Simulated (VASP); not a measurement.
NaH in VASP 6.6.1, single-point calculation

INCAR

```
SIGMA = 0.02
METAGGA = MBJ
EDIFF = 1E-7
NBANDS = 11
LCHARG = .FALSE.
NELM = 97
IBRION = -1
ISMEAR = -1
NSW = 0
LREAL = .FALSE.
LASPH = .TRUE.
LWAVE = .FALSE.
ENCUT = 520
PREC = Accurate
ISIF = 2
```

KPOINTS

```
KPOINTS created by Atomic Simulation Environment
0
Gamma
10 10 10
0 0 0
```

POSCAR

```
Na H
 1.0000000000000000
     0.0000000000000000    2.5173879028999999    2.3417644326999998
     2.5173879028999999    0.0000000000000000    2.3417644326999998
     2.5173879028999999    2.5173879028999999    0.0000000000000000
 Na  H
   1   1
Cartesian
  0.0000000000000000  0.0000000000000000  0.0000000000000000
  2.5173879028999999  2.5173879028999999  2.3417644326999998
```

The recommended PBE PAW datasets give the neutral cell 8 valence electrons.

Command

```
mpirun -np 1 vasp_std
```

Problem. Predict the outcome of this run.

Solution. It didn't converge.

OSZICAR

```
N       E                     dE             d eps       ncg     rms          rms(c)
DAV:   1     0.586875884625E+02    0.58688E+02   -0.43928E+03  2268   0.728E+02
DAV:   2     0.175730157907E+02   -0.41115E+02   -0.40391E+02  2348   0.192E+02
DAV:   3     0.164192709335E+02   -0.11537E+01   -0.11519E+01  2705   0.306E+01
DAV:   4     0.164110102361E+02   -0.82607E-02   -0.82597E-02  2630   0.258E+00
DAV:   5     0.164109200627E+02   -0.90173E-04   -0.90172E-04  2619   0.270E-01    0.135E+00
DAV:   6     0.152289673080E+02   -0.11820E+01   -0.51993E+00  2580   0.129E+01    0.274E+00
DAV:   7     0.160494778559E+02    0.82051E+00   -0.17777E+00  2279   0.541E+00    0.288E+00
DAV:   8     0.183376468496E+02    0.22882E+01   -0.17547E+00  2464   0.456E+00    0.396E+00
DAV:   9     0.234062561395E+02    0.50686E+01   -0.93187E+01  2250   0.827E+01    0.244E+00
DAV:  10     0.188338305062E+02   -0.45724E+01   -0.47906E+01  2356   0.787E+01    0.378E+00
...
DAV:  89     0.224211344157E+02   -0.41150E-01   -0.10167E-01  2244   0.222E+00    0.999E-01
DAV:  90     0.222489814835E+02   -0.17215E+00   -0.23483E-02  2307   0.100E+00    0.923E-01
DAV:  91     0.229019109285E+02    0.65293E+00   -0.22868E-01  2259   0.282E+00    0.112E+00
DAV:  92     0.223547169315E+02   -0.54719E+00   -0.71044E-01  2244   0.102E+01    0.284E-01
DAV:  93     0.217128075135E+02   -0.64191E+00   -0.14703E+00  2244   0.150E+01    0.139E+00
DAV:  94     0.218276752824E+02    0.11487E+00   -0.25535E+00  2259   0.162E+01    0.529E-01
DAV:  95     0.215979522443E+02   -0.22972E+00   -0.10096E+00  2247   0.462E+00    0.403E-01
DAV:  96     0.216743884284E+02    0.76436E-01   -0.81912E-02  2265   0.292E+00    0.355E-01
DAV:  97     0.212448275038E+02   -0.42956E+00   -0.27422E+00  2244   0.225E+01
   1 F= 0.21244828E+02 E0= 0.21244828E+02  d E =-.179284E-12
```

Standard output (part)

```
POSCAR found type information on POSCAR NaH
 POSCAR found :  2 types and       2 ions
 LDA part: xc-table for (None), standard interpolation
 POSCAR, INCAR and KPOINTS ok, starting setup
 WAVECAR not read
 entering main loop
|     The electronic self-consistency was not achieved in the given           |
|     number of steps (NELM). The forces and other quantities evaluated       |
|     might not be reliable so examine the results carefully. If you find     |
|     spurious results, we suggest increasing NELM, if you were close to      |
|     convergence or switching to a different ALGO or adjusting the           |
|     density mixing parameters otherwise.                                    |
```

The VASP run behind this (2 atoms in its input) lasted 5.2 min of wall time on one MPI rank of Intel Xeon Platinum 8488C. The host was shared with other jobs.
